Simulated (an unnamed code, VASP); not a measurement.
**Cross-check of NaI between VASP and the unnamed code**

One calculation is typed for both programs; each brings its own data sets. How far apart do they land? Of the first pair: The structure shown is the end of the unnamed-code relaxation below.

Main program and level: unnamed code; plane waves, with VASP 6.6.1 beside it; PBE.

## 1. Starting point

The cell holds 4 atoms: 2 I and 2 Na. Cell: a = 4.505 Å, b = 4.505 Å, c = 30.270 Å, α = 90.0°, β = 90.0°, γ = 90.0°. Vacuum lies along c.

## 2. The unnamed code: relaxation, PBE

The unnamed code runs on its default PAW (the set named soft_2) files.

This run makes the geometry at which the two programs are then compared.

Input file input.yaml:

```yaml
crystal:
  lattice:
    - [3.1852101154, 3.1852101154, 0.0]
    - [-3.1852101154, 3.1852101154, 0.0]
    - [0.0, 0.0, 30.2699722]
  atoms:
    - { symbol: I, position: [0.5, 0.5, 0.2096104864] }
    - { symbol: I, position: [0.0, 0.0, 0.3267296164] }
    - { symbol: Na, position: [0.0, 0.0, 0.2212997027] }
    - { symbol: Na, position: [0.5, 0.5, 0.3150404001] }
  periodic: [true, true, false]
kpoints:
  mp_grid: { grid: [4, 4, 1] }
hamiltonian:
  xc: pbe
scf:
  occupations: { method: fixed }
output:
  forces: true
  stress: true
  eigenvalues: true
  write_density: true
  write_potential: true
  elf: true
  volumetric_format: npy
relax:
  adjacent_minimum: "off"
  f_tol: 0.001
  max_steps: 60
  cell: { stress_2d_tol: 0.002 }
```

Launch:

```sh
> dft run input.yaml --threads 8 --pin off --max-ram 14336MiB --backend cpu --events-out ev --progress --plain --runs-dir out
```

Numbers of over 12 decimals in the logs are rounded to 6 here.

The program printed:

```text
Engine: dft, aarch64-unknown-linux-gnu
Pseudopotentials: kind: paw
Pseudopotential: I, paw, valence charge 17, recommended cutoff 420 eV (normal), I.paw
Pseudopotential: Na, paw, valence charge 9, recommended cutoff 420 eV (normal), Na.paw
Functional definition: PBE
  parameter kappa = 0.804
  parameter beta = 0.066725
  exchange = pbe_x(kappa = kappa, mu = beta*pi^2/3)
  correlation = pbe_c(beta = beta)
Crystal: 4 atoms, lattice volume = 614.212 Å³
Basis set: ecut = 420 eV, 12029 PW (Γ), exchange–correlation on 64×64×432 points (8 copies of the dense FFT grid, shifted against one another)
Bands: 32, of which v1, the nominal top of the filled ones, is band 26 counted from 1 (25 counted from 0)
Symmetry: 16 space group operations
Space group: P4/nmm (ITA 129), of the structure as read, at distance tolerance 8.5e-5 Å
k-points: 6 of 16
Non-local potential: I, projectors of the file, l = 0: 2, l = 1: 2, l = 2: 2, l = 3: 2
Non-local potential: Na, projectors of the file, l = 0: 3, l = 1: 2, l = 2: 1
PAW form: soft (Blöchl's): semilocal exchange-correlation on the pseudo side does not see the compensation charge
PAW one-centre angular grid: I, 590 points (default); XC on 64 Gauss nodes
PAW one-centre angular grid: Na, 110 points (default); XC on 64 Gauss nodes
Initial density: superposition of atomic densities (neutral atoms: chi_scale 0, normalization atom), corrected by the library's trained network
Initial wavefunctions: pseudopotential atomic-orbital guess
Functional: x = pbe(κ = 0.804, μ = 0.219515), c = pbe(β = 0.066725)
SCF iter   1: F=—  HF=-18003.569006 eV  |F-HF|=—  |Δ(HF+E_count)|=         —  Δρ=2.74e-4  dr2=8.23e-4  ethr=1.77e-3  ⟨swp⟩=7.8  Hψ=803  notcnv=0  defer=24
preconditioner: auto → Resta (q_TF=auto, 1.808 Å⁻¹)  ε∞=1.4  [insulator: Δε(μ)=3.928 eV  Ē_g=9.554 eV  n_scr=60 (ndim 8)  ℏωp=6.0 eV  f_vac=0.755  ε∞_Penn≈1.4  vacuum switching on, ρ_ref=6.6e-3 e/Å³]
SCF iter   2: F=—  HF=-18003.569654 eV  |F-HF|=—  |Δ(HF+E_count)|=   6.48e-4  Δρ=1.75e-4  dr2=4.57e-4  ethr=1.58e-6  ⟨swp⟩=4.8  Hψ=521  notcnv=0  defer=24
SCF iter   3: F=—  HF=-18003.570868 eV  |F-HF|=—  |Δ(HF+E_count)|=   1.21e-3  Δρ=2.26e-4  dr2=1.30e-3  ethr=8.78e-7  ⟨swp⟩=4.3  Hψ=394  notcnv=0  defer=24  recentre
SCF iter   4: F=—  HF=-18003.570529 eV  |F-HF|=—  |Δ(HF+E_count)|=   3.39e-4  Δρ=7.31e-5  dr2=1.26e-4  ethr=8.78e-7  ⟨swp⟩=3.7  Hψ=364  notcnv=0  defer=24
SCF iter   5: F=—  HF=-18003.570499 eV  |F-HF|=—  |Δ(HF+E_count)|=   3.03e-5  Δρ=2.28e-5  dr2=1.08e-5  ethr=2.43e-7  ⟨swp⟩=2.2  Hψ=223  notcnv=0  defer=24
SCF iter   6: F=—  HF=-18003.570462 eV  |F-HF|=—  |Δ(HF+E_count)|=   3.63e-5  Δρ=4.19e-6  dr2=2.78e-7  ethr=2.08e-8  ⟨swp⟩=3.0  Hψ=315  notcnv=0  defer=24
iter 7 did not close the SCF: its close was put off until two iterations running show no level that it waits for move by more than its bar (scf_convergence_deferred on its scf_iter line)
SCF iter   7: F=-18003.570463 eV  HF=-18003.570463 eV  |F-HF|=1.70e-8  |Δ(HF+E_count)|=   4.07e-7  Δρ=1.02e-6  dr2=1.71e-8  ethr=1.92e-10  ⟨swp⟩=32.3  Hψ=2274  notcnv=0
iter 8 did not close the SCF: its close was put off until two iterations running show no level that it waits for move by more than its bar (scf_convergence_deferred on its scf_iter line)
SCF iter   8: F=-18003.570463 eV  HF=-18003.570463 eV  |F-HF|=4.16e-9  |Δ(HF+E_count)|=   2.13e-8  Δρ=2.01e-7  dr2=1.04e-9  ethr=3.28e-11  ⟨swp⟩=11.2  Hψ=1233  notcnv=0
[...]
SCF 1 converged in 9 iterations: F = -18003.570463 eV  dr2 = 3.08e-12
  greatest PAW one-centre occupation: 0.999 electrons in one spin orbital (limit 2), on the Na atom at site 3 (counted from 0), in its partial waves of l = 0
relax step   1: F+E_penalty+E_count = -18003.57046288 eV  Δ(F+E_penalty+E_count) = +0.000e0 eV  max|allowed force component| = 3.387e-4 eV/Å  Δτ_max = 0.0000 Å  P = +0.000 N/m  Ω = 614.212 Å³  fix = [c, alpha, beta]  reactions: c +0.000 N/m  (9 SCF iters, dr2 threshold 1.00e-7 eV, accepted)
Initial density: handed on by an earlier stage of this run
Initial wavefunctions: pseudopotential atomic-orbital guess (no wavefunctions were taken with the density)
[...]
eigensolver tolerance schedule: the retry pair's looser diagonalisation over-reported the residual by 23696.58 of it (diagonalisation noise at an unbounded share of the residual, at the tolerance the schedule requests for it); recorded, not acted on — ethr = c·dr2/N_el stays at c = 1.0e-1
preconditioner: auto → Resta (q_TF=auto, 1.808 Å⁻¹)  ε∞=1.4  [insulator: Δε(μ)=3.919 eV  Ē_g=9.596 eV  n_scr=60 (ndim 8)  ℏωp=6.0 eV  f_vac=0.755  ε∞_Penn≈1.4  vacuum switching on, ρ_ref=6.7e-3 e/Å³]
SCF iter   2: F=—  HF=-18003.570463 eV  |F-HF|=—  |Δ(HF+E_count)|=   2.45e-5  Δρ=1.84e-6  dr2=4.15e-8  ethr=9.34e-11  ⟨swp⟩=5.3  Hψ=614  notcnv=0  defer=24
SCF iter   3: F=—  HF=-18003.570463 eV  |F-HF|=—  |Δ(HF+E_count)|=   8.39e-9  Δρ=1.05e-6  dr2=1.02e-8  ethr=7.99e-11  ⟨swp⟩=2.0  Hψ=210  notcnv=0  defer=24
SCF iter   4: F=—  HF=-18003.570463 eV  |F-HF|=—  |Δ(HF+E_count)|=   1.14e-9  Δρ=6.29e-7  dr2=2.96e-9  ethr=1.97e-11  ⟨swp⟩=2.3  Hψ=229  notcnv=0  defer=24
SCF iter   5: F=—  HF=-18003.570463 eV  |F-HF|=—  |Δ(HF+E_count)|=  6.91e-11  Δρ=4.89e-7  dr2=1.73e-9  ethr=5.69e-12  ⟨swp⟩=1.5  Hψ=185  notcnv=0  defer=24
SCF iter   6: F=—  HF=-18003.570463 eV  |F-HF|=—  |Δ(HF+E_count)|=  7.28e-11  Δρ=4.10e-7  dr2=1.22e-9  ethr=3.33e-12  ⟨swp⟩=1.5  Hψ=193  notcnv=0  defer=24
SCF iter   7: F=—  HF=-18003.570463 eV  |F-HF|=—  |Δ(HF+E_count)|=  3.64e-12  Δρ=2.61e-7  dr2=4.79e-10  ethr=2.34e-12  ⟨swp⟩=1.7  Hψ=195  notcnv=0  defer=24
SCF iter   8: F=—  HF=-18003.570463 eV  |F-HF|=—  |Δ(HF+E_count)|=  2.91e-11  Δρ=2.48e-7  dr2=4.29e-10  ethr=9.21e-13 (applied; sched 1.00e-12)  ⟨swp⟩=1.0  Hψ=180  notcnv=0  defer=24
SCF iter   9: F=—  HF=-18003.570463 eV  |F-HF|=—  |Δ(HF+E_count)|=  7.28e-12  Δρ=1.76e-7  dr2=2.33e-10  ethr=8.25e-13 (applied; sched 1.00e-12)  ⟨swp⟩=1.7  Hψ=192  notcnv=0  defer=24
SCF iter  10: F=—  HF=-18003.570463 eV  |F-HF|=—  |Δ(HF+E_count)|=  3.64e-11  Δρ=6.99e-9  dr2=6.25e-13  ethr=4.48e-13 (applied; sched 1.00e-12)  ⟨swp⟩=3.2  Hψ=301  notcnv=0  defer=24
SCF iter  11: F=-18003.570463 eV  HF=-18003.570463 eV  |F-HF|=1.82e-11  |Δ(HF+E_count)|=  3.64e-11  Δρ=2.72e-9  dr2=4.31e-14  ethr=1.00e-12  ⟨swp⟩=22.0  Hψ=1630  notcnv=0
SCF 2 converged in 11 iterations: F = -18003.570463 eV  dr2 = 4.31e-14
relax step   2: F+E_penalty+E_count = -18003.57046288 eV  Δ(F+E_penalty+E_count) = +7.640e-11 eV  max|allowed force component| = 3.386e-4 eV/Å  Δτ_max = 0.0000 Å  P = +0.000 N/m  Ω = 614.212 Å³  fix = [c, alpha, beta]  reactions: c +0.000 N/m  stress off target by 3.97e-4 N/m on what of the cell is left free  SCF on the basis re-selected at this cell (its energy is not comparable with the rows above)  (11 SCF iters)
basis re-selected at this cell: Δ(F+E_penalty+E_count) = +7.640e-11 eV, ΔP = -0.000 N/m vs the last step (what re-selecting the basis moved, of the pressure what is left beyond the Pulay correction that the steps carried, after the strain that the cell walked since its last selection, with what the two solves' SCF thresholds leave and, on support functions, any second-order correction that the steps lacked; it is no  [...]
SCF converged after 11 iterations
Free energy (F): -18003.570463 eV
Harris-Foulkes:  -18003.570463 eV  (|F-HF|=1.82e-11)
Internal energy: -18003.570463 eV  (E = F + TS)
E sigma→0 (E₀):  -18003.570463 eV
Fermi energy:    -6.185374 eV
--- Per-component energies (eV) ---
  E_band       = -1700.558685
  E_kinetic    = 619.013959
  E_local      = -74138.761347  (includes V_loc(G=0)·N_el)
  E_nonlocal   = 49.898684
  E_hartree    = 36521.452129
  E_xc         = -334.175586
  E_vxc        = -357.465401  (∫ρ·V_xc dr)
  E_paw        = -10160.693221  (= ΣΔE_a)
  E_vpaw       = -916.148773  (= ΣTr[D̂ρ^β])
  E_aug_tail   = -0.000083  (compensation charges beyond the density's cutoff)
  E_ewald      = 29439.695002
  E_smearing   = -0.000000  (= −TS)
  E_closure    = -0.000000  (closes the sum)
  Σ components = -18003.570463   (vs F -18003.570463, Δ=0.00e0)
--- Forces (eV/Å), atoms counted from 1 ---
  atom   1  I      0.00000000    -0.00000000     0.00033862
  atom   2  I     -0.00000000    -0.00000000    -0.00033862
  atom   3  Na     0.00000000    -0.00000000    -0.00010600
  atom   4  Na     0.00000000    -0.00000000     0.00010600
  max |Σ_I F_I| component: 5.42e-20 eV/Å
--- 2D stress c σ (N/m, compression-positive) ---
        0.000397      -0.000000       0.000000
        0.000000       0.000397       0.000000
        0.000000       0.000000       0.000000
  P = ½ c Tr σ = 0.0004 N/m
--- Band table (eV; the first three rows and the last of 6) ---
  k-point 0: bands = [... 22 lower, -6.4811, -6.4811, -6.2095, -6.2095, -2.2662, -1.4715 (-1.4714°), -0.3759 (-0.3823°), -0.1070 (-0.1368°), ... 2 higher]
  k-point 1: bands = [... 22 lower, -6.8299, -6.3940, -6.3839, -6.1854, -1.3187 (-1.3187°), -0.9506 (-0.9507°), 0.0299 (0.0268°), 0.1992 (0.1897°), ... 2 higher]
  k-point 2: bands = [... 22 lower, -6.6178, -6.6178, -6.2214, -6.2214, -0.6312, -0.6312, 0.3887, 0.3887, ... 2 higher]
  k-point 5: bands = [... 22 lower, -7.1992, -7.1992, -6.5718, -6.5718, -1.2878, -1.2878, 0.0360, 0.0360, ... 2 higher]
  ° read free of the cell's end (the report's vacuum.weakly_bound_levels)
--- Relaxed structure (1 steps of the walk, 1 accepted, 1 SCFs on fresh bases) ---
  F+E_penalty+E_count = -18003.57046288 eV   max|allowed force component| = 3.386e-4 eV/Å   (the final SCF, on the basis selected at the relaxed cell)
  cell:  # Å, volume = 614.2118 Å³
    - [3.1852101154, 3.1852101154, 0.0]
    - [-3.1852101154, 3.1852101154, 0.0]
    - [0.0, 0.0, 30.2699722]
  atoms:
    - { symbol: I, position: [0.5, 0.5, 0.209610] }
    - { symbol: I, position: [0.0, 0.0, 0.326730] }
    - { symbol: Na, position: [0.0, 0.0, 0.2212997027] }
    - { symbol: Na, position: [0.5, 0.5, 0.3150404001] }
```

Run time: 4.8 s. Hardware: 8 threads of Arm Neoverse V1, shared host; peak memory 1 GiB.

## 3. VASP: single point, PBE, relaxed cell, pair 1

The same cell, functional and mesh now go to VASP, with its own data sets.

Lines of VASP's logs that name or quote its potential files are left out.

Input file INCAR:

```
SYSTEM = NaI
PREC = Accurate
ENCUT = 400
EDIFF = 1E-06
NELM = 120
ISMEAR = 0
SIGMA = 0.01
LREAL = .FALSE.
ALGO = Normal
GGA = PE
NBANDS = 20
LORBIT = 11
LWAVE = .FALSE.
LCHARG = .FALSE.
ISIF = 2
LDIPOL = .TRUE.
IDIPOL = 3
DIPOL = 0.5 0.5 0.268
LVHAR = .TRUE.
LASPH = .TRUE.
GGA_COMPAT = .FALSE.
EFERMI = MIDGAP
NELMDL = -8
KPAR = 2
```

Input file POSCAR:

```
NaI
1.0
    3.1852101154      3.1852101154      0.0000000000
   -3.1852101154      3.1852101154      0.0000000000
    0.0000000000      0.0000000000     30.2699722000
I Na
2 2
Direct
    0.5000000000      0.5000000000      0.2096104864
    0.0000000000      0.0000000000      0.3267296164
    0.0000000000      0.0000000000      0.2212997027
    0.5000000000      0.5000000000      0.3150404001
```

Input file KPOINTS:

```
Automatic mesh
0
Gamma
4 4 1
0 0 0
```

PAW data sets: I and Na_pv (PBE family, release 64).

Launch:

```sh
> mpirun -np 2 vasp_std
```

The program printed:

```text
[banner, memory and clock lines left out]
running    2 mpi-ranks, on    1 nodes
 distrk:  each k-point on    1 cores,    2 groups
 distr:  one band on    1 cores,    1 groups

 POSCAR found type information on POSCAR I Na
 POSCAR found :  2 types and       4 ions
 LDA part: xc-table for (Slater+PW92), standard interpolation
 POSCAR, INCAR and KPOINTS ok, starting setup
 FFT: planning ... GRIDC
 FFT: planning ... GRID_SOFT
 FFT: planning ... GRID
 WAVECAR not read
 entering main loop
       N       E                     dE             d eps       ncg     rms          rms(c)
DAV:   1     0.174596899837E+03    0.17460E+03   -0.96100E+03   296   0.776E+02
DAV:   2     0.112442181189E+02   -0.16335E+03   -0.16088E+03   340   0.228E+02
DAV:   3    -0.990302573496E+01   -0.21147E+02   -0.21086E+02   280   0.715E+01
DAV:   4    -0.108085418876E+02   -0.90552E+00   -0.90526E+00   332   0.174E+01
DAV:   5    -0.108247819218E+02   -0.16240E-01   -0.16239E-01   332   0.243E+00
DAV:   6    -0.108250846057E+02   -0.30268E-03   -0.30268E-03   340   0.294E-01
DAV:   7    -0.108250884070E+02   -0.38012E-05   -0.38008E-05   332   0.345E-02
DAV:   8    -0.108250885326E+02   -0.12559E-06   -0.12490E-06   232   0.498E-03    0.247E+00
DAV:   9    -0.106220975666E+02    0.20299E+00   -0.28386E-01   292   0.237E+00    0.174E+00
DAV:  10    -0.105708923995E+02    0.51205E-01   -0.22347E-01   308   0.196E+00    0.100E+00
DAV:  11    -0.105743010080E+02   -0.34086E-02   -0.24211E-02   300   0.887E-01    0.284E-01
DAV:  12    -0.105752481012E+02   -0.94709E-03   -0.11076E-03   264   0.228E-01    0.103E-01
DAV:  13    -0.105754800149E+02   -0.23191E-03   -0.56884E-04   272   0.114E-01    0.562E-02
DAV:  14    -0.105754202051E+02    0.59810E-04   -0.87123E-04   288   0.108E-01    0.403E-02
[...]
DAV:  18    -0.105762928955E+02   -0.24416E-03   -0.13836E-05   224   0.123E-02    0.411E-03
DAV:  19    -0.105763329803E+02   -0.40085E-04   -0.17172E-06   252   0.463E-03    0.345E-03
DAV:  20    -0.105763851374E+02   -0.52157E-04   -0.18157E-06   208   0.392E-03    0.154E-03
DAV:  21    -0.105763977924E+02   -0.12655E-04   -0.23277E-07   236   0.192E-03    0.471E-04
DAV:  22    -0.105764160628E+02   -0.18270E-04   -0.67796E-07   196   0.193E-03    0.531E-04
DAV:  23    -0.105764193583E+02   -0.32955E-05   -0.36168E-08   260   0.726E-04    0.387E-04
DAV:  24    -0.105764226920E+02   -0.33337E-05   -0.53459E-08   212   0.768E-04    0.218E-04
DAV:  25    -0.105764229673E+02   -0.27529E-06    0.33434E-09   252   0.336E-04
   1 F= -.10576423E+02 E0= -.10576423E+02  d E =0.000000E+00
```

Parts of OUTCAR (step 3):

```text
ion  position               nearest neighbor table
   1  0.500  0.500  0.210-
   2  0.000  0.000  0.327-
   3  0.000  0.000  0.221-
   4  0.500  0.500  0.315-

  LATTYP: Found a simple tetragonal cell.
 ALAT       =     4.5045673442
 C/A-ratio  =     6.7198400838

 Subroutine GETGRP returns: Found 16 space group operations
 (whereof  8 operations were pure point group operations)

The static configuration has the point symmetry C_4v.
 The point group associated with its full space group is D_4h.

 Found      6 irreducible k-points:

   k-points           NKPTS =      6   k-points in BZ     NKDIM =      6   number of bands    NBANDS=     20

   dimension x,y,z NGX =    30 NGY =   30 NGZ =  200
   dimension x,y,z NGXF=    60 NGYF=   60 NGZF=  400

   ENCUT  =  400.0 eV  29.40 Ry    5.42 a.u.   7.35  7.35 49.36*2*pi/ulx,y,z

   NELECT =      28.0000    total number of electrons

 k-points in reciprocal lattice and weights: Automatic mesh
   0.00000000  0.00000000  0.00000000       0.062
   0.25000000  0.00000000  0.00000000       0.250
   0.50000000  0.00000000  0.00000000       0.125
   0.25000000  0.25000000  0.00000000       0.250
   0.50000000  0.25000000  0.00000000       0.250
   0.50000000  0.50000000  0.00000000       0.062

 dipolmoment           0.000000      0.000000      0.000008 electrons x Angstroem

 average (electrostatic) potential at core
       1 -98.5185       2 -98.5185       3 -52.8958       4 -52.8957

 E-fermi :  -2.6959

 k-point     1 :       0.0000    0.0000    0.0000
  band No.  band energies     occupation
    ...
     10      -4.9620      2.00000
     11      -4.9490      2.00000
     12      -4.9490      2.00000
     13      -4.6771      2.00000
     14      -4.6771      2.00000
     15      -0.7386      0.00000
     16       0.0565      0.00000
     17       1.1509      0.00000
     18       1.3819      0.00000
     19       1.4721      0.00000
    ...

 k-point     2 :       0.2500    0.0000    0.0000
  band No.  band energies     occupation
    ...
     10      -5.8025      2.00000
     11      -5.2989      2.00000
     12      -4.8633      2.00000
     13      -4.8520      2.00000
     14      -4.6532      2.00000
     15       0.2097      0.00000
     16       0.5773      0.00000
     17       1.5540      0.00000
     18       1.7174      0.00000
     19       2.0762      0.00000
    ...

 k-point     3 :       0.5000    0.0000    0.0000
  band No.  band energies     occupation
    ...
     10      -6.3517      2.00000
     11      -5.0871      2.00000
     12      -5.0870      2.00000
     13      -4.6896      2.00000
     14      -4.6896      2.00000
     15       0.8942      0.00000
     16       0.8943      0.00000
     17       1.9157      0.00000
     18       1.9159      0.00000
     19       2.6563      0.00000
    ...

  Total       -0.0754664     -0.0754664     -0.0836883      0.0000000      0.0000000     -0.0000000
  in kB       -0.1968547     -0.1968547     -0.2183016      0.0000000      0.0000000     -0.0000000
  external PRESSURE =      -0.2040037 kB  Pullay stress =       0.0000000 kB

  energy-cutoff  :      400.00
  volume of cell :      614.21
      direct lattice vectors                 reciprocal lattice vectors
     3.185210115  3.185210115  0.000000000     0.156975516  0.156975516  0.000000000
    -3.185210115  3.185210115  0.000000000    -0.156975516  0.156975516  0.000000000
     0.000000000  0.000000000 30.269972200     0.000000000  0.000000000  0.033036040

 POSITION                                       TOTAL-FORCE (eV/Angst)
 -----------------------------------------------------------------------------------
      0.00000      3.18521      6.34490        -0.000000      0.000000     -0.001652
      0.00000      0.00000      9.89010         0.000000     -0.000000      0.001652
      0.00000      0.00000      6.69874        -0.000000     -0.000000     -0.001294
      0.00000      3.18521      9.53626         0.000000      0.000000      0.001294
 -----------------------------------------------------------------------------------
    total drift:                                0.000000      0.000000      0.000256

  FREE ENERGIE OF THE ION-ELECTRON SYSTEM (eV)
  ---------------------------------------------------
  free  energy   TOTEN  =       -10.5764229673 eV

  energy  without entropy=      -10.5764229673  energy(sigma->0) =      -10.57642297

 vacuum level on the upper side and lower side of the slab         1.530         1.530

 total charge
# of ion       s       p       d       tot
------------------------------------------
    1        1.493   2.849   0.002   4.345
    2        1.493   2.849   0.002   4.345
    3        0.043   5.971   0.000   6.014
    4        0.043   5.971   0.000   6.014
--------------------------------------------------
tot          3.073  17.640   0.004  20.718

[... 3 further parts left out ...]
```

The run ends at a pressure of -0.02 GPa, with forces up to 0.0017 eV/Å.

## 4. Comparison

Known differences besides the potentials themselves: fixed occupations in the unnamed code, narrow Gaussian smearing in VASP; the unnamed code cuts the interaction across the vacuum, VASP repeats the sheet with a dipole correction (LDIPOL); the data sets hold 52 valence electrons in the unnamed code (on its default PAW (the set named soft_2) files) and 28 in VASP; the cutoff is 420 eV in the unnamed code and 400 eV in VASP. Total energies have different zeros and are not compared.

The two programs side by side:

```tsv
quantity	unnamed code	VASP	difference
gap on the k mesh (eV)	3.919	3.915	+0.005
```

A gap on the mesh is an upper bound, since the band edges may lie between its points. Where the cell holds vacuum, a pressure given here is an average over it and none of the material.

(Continued in part 2 of 2.)

[Lines on the potential files, build, host, timing and source positions are cut from VASP's logs without a mark.]

[Logs are printed without paths, hosts, clocks, repeated set-up lines and the standing remarks that a program may print on its own settings, such as how far it seeks lower states.]

[Hosts, paths, dates, database ids (printed as entryN), source tags and the programs' standing remarks are cut or masked in the printed files.]

[VASP runs that did not converge can be left out without a line of their own.]
